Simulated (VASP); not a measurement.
OSZICAR of a VASP run on ZrO2 (fluorite):

**OSZICAR**
```
       N       E                     dE             d eps       ncg     rms          rms(c)
DAV:   1     0.220980625097E+03    0.22098E+03   -0.16080E+04   936   0.177E+03
DAV:   2    -0.265551034380E+02   -0.24754E+03   -0.24388E+03  1160   0.418E+02
DAV:   3    -0.354027417854E+02   -0.88476E+01   -0.88373E+01  1432   0.826E+01
DAV:   4    -0.357003826007E+02   -0.29764E+00   -0.29763E+00  1264   0.107E+01
DAV:   5    -0.357040834358E+02   -0.37008E-02   -0.37007E-02  1320   0.115E+00    0.270E+01
DAV:   6    -0.300292611950E+02    0.56748E+01   -0.31965E+01  1016   0.450E+01    0.114E+01
DAV:   7    -0.299598003328E+02    0.69461E-01   -0.12565E+00  1280   0.934E+00    0.696E+00
DAV:   8    -0.299198129443E+02    0.39987E-01   -0.15863E-01  1200   0.422E+00    0.432E-01
DAV:   9    -0.299193661862E+02    0.44676E-03   -0.17068E-02  1184   0.930E-01    0.311E-01
DAV:  10    -0.299198220682E+02   -0.45588E-03   -0.49660E-03  1024   0.707E-01    0.149E-01
DAV:  11    -0.299198047182E+02    0.17350E-04   -0.14789E-03  1168   0.333E-01    0.129E-01
DAV:  12    -0.299197557992E+02    0.48919E-04   -0.25136E-04  1080   0.129E-01    0.508E-03
DAV:  13    -0.299197565677E+02   -0.76847E-06   -0.95258E-06  1128   0.250E-02
   1 F= -.28924489E+02 E0= -.28924489E+02  d E =-.289245E+02
```

Q: Which electronic solver shows in the log?

A: It is blocked Davidson (ALGO = Normal, or the opening steps of other solvers). The INCAR had ALGO = Normal.

Q: Can the final energy be trusted as converged?

A: The calculation finished and met its thresholds. It stopped with EDIFF = 1E-6, NELM = 100, NSW = 40 and EDIFFG = -0.02 after 1 ionic step (PBEsol GGA, plane waves, VASP's PBE PAW potentials (set 64)).

The compound is ZrO2 in the fluorite structure, the high-temperature cubic form, which is unstable at 0 K; the monoclinic form is the stable one. This run is itself a relaxation under an external pressure of 5 GPa, started from a cell already relaxed at that pressure. The F on the last line is therefore an enthalpy: it includes the pressure–volume term, which the energies on the DAV lines leave out.
